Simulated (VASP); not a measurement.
Level of theory: PBEsol GGA, VASP's PBE PAW potentials (set 64) (plane waves; VASP).

A VASP calculation is set up with these files.

**KPOINTS**
```
k-points along high-symmetry lines
15
Line-mode
Reciprocal
  0.000000   0.000000   0.000000 ! GAMMA
  0.500000   0.000000   0.500000 ! X

  0.500000   0.000000   0.500000 ! X
  0.625000   0.250000   0.625000 ! U

  0.375000   0.375000   0.750000 ! K
  0.000000   0.000000   0.000000 ! GAMMA

  0.000000   0.000000   0.000000 ! GAMMA
  0.500000   0.500000   0.500000 ! L

  0.500000   0.500000   0.500000 ! L
  0.500000   0.250000   0.750000 ! W

  0.500000   0.250000   0.750000 ! W
  0.500000   0.000000   0.500000 ! X
```

**POSCAR**
```
GdN
1
    0.0000000000     2.4627070126     2.4627070126
    2.4627070126     0.0000000000     2.4627070126
    2.4627070126     2.4627070126     0.0000000000
Gd N
1 1
Direct
  0.0000000000   0.0000000000   0.0000000000
  0.5000000000   0.5000000000   0.5000000000
```

INCAR:
```
SYSTEM = GdN
PREC = Accurate
ENCUT = 520
EDIFF = 1E-7
NELM = 100
ALGO = Normal
LREAL = .FALSE.
LASPH = .TRUE.
ISMEAR = 0
SIGMA = 0.05
GGA = PS
LMAXMIX = 6
LWAVE = .FALSE.
LCHARG = .FALSE.
LORBIT = 11
ICHARG = 11
```

POTCAR, in this order: Gd_3 N (PBE.64 set). Program: vasp_std. Read from the step before: CHGCAR.

The resulting files:

File OSZICAR:
```
       N       E                     dE             d eps       ncg     rms          rms(c)
DAV:   1     0.403477981752E+02    0.40348E+02   -0.67790E+03  1980   0.117E+03
DAV:   2    -0.116230932669E+02   -0.51971E+02   -0.47395E+02  2457   0.229E+02
DAV:   3    -0.144850587516E+02   -0.28620E+01   -0.26518E+01  2770   0.394E+01
DAV:   4    -0.145502570192E+02   -0.65198E-01   -0.61206E-01  2616   0.450E+00
DAV:   5    -0.145521002557E+02   -0.18432E-02   -0.18202E-02  2633   0.618E-01
DAV:   6    -0.145521621361E+02   -0.61880E-04   -0.61763E-04  2633   0.783E-02
DAV:   7    -0.145521632250E+02   -0.10890E-05   -0.10880E-05  2648   0.111E-02
DAV:   8    -0.145521632542E+02   -0.29200E-07   -0.29411E-07  2332   0.167E-03
   1 F= -.14552163E+02 E0= -.14549986E+02  d E =-.435534E-02
```

### OUTCAR
```
 val. band max:        3.9850059814   @ k =   0.0357   0.0000   0.0357

 cond. band min:       4.0142510097   @ k =   0.5000   0.0179   0.5179



 k-point     1 :       0.0000    0.0000    0.0000
  band No.  band energies     occupation
      1     -15.5168      2.00000
      2     -15.5168      2.00000
      3     -15.5168      2.00000
      4      -8.8840      2.00000
      5       4.0164      0.80525
      6       4.0164      0.80525
      7       4.0164      0.80524
      8       7.0036      0.00000
      9       7.0036      0.00000
     10       7.0036      0.00000
     11       7.9144      0.00000

 k-point     2 :       0.0357    0.0000    0.0357
  band No.  band energies     occupation
      1     -15.5402      2.00000
      2     -15.5222      2.00000
      3     -15.5222      2.00000
      4      -8.8452      2.00000
      5       3.8130      2.00000
      6       3.9850      1.47915
      7       3.9850      1.47914
      8       6.9340      0.00000
      9       7.0964      0.00000
     10       7.0964      0.00000
     11       8.0180      0.00000

 k-point     3 :       0.0714    0.0000    0.0714
  band No.  band energies     occupation
      1     -15.6070      2.00000
      2     -15.5383      2.00000
      3     -15.5383      2.00000
      4      -8.7355      2.00000
      5       3.3223      2.00000
      6       3.9044      1.99653
      7       3.9044      1.99653
      8       6.7395      0.00000
      9       7.3594      0.00000
     10       7.3594      0.00000
     11       8.2202      0.00000

 k-point     4 :       0.1071    0.0000    0.1071
  band No.  band energies     occupation
      1     -15.7081      2.00000
      2     -15.5642      2.00000
      3     -15.5642      2.00000
      4      -8.5744      2.00000
      5       2.7372      2.00000
      6       3.8033      2.00000
      7       3.8033      2.00000
      8       6.4540      0.00000
      9       7.7584      0.00000
     10       7.7584      0.00000
...
```

The 4f electrons are frozen in the core of the lanthanide potential, so 4f levels, which can set the real gap, and their magnetism are missing. The density is held fixed in this step, so its total energy and stress have no physical meaning. This run without spin polarization gives a metal: bands are partly filled, so the printed "val. band max" and "cond. band min" don't bound a real gap. The occupations come from the k-points on the path alone, not from a uniform mesh.

The compound is GdN in the rock salt structure. It was relaxed first.
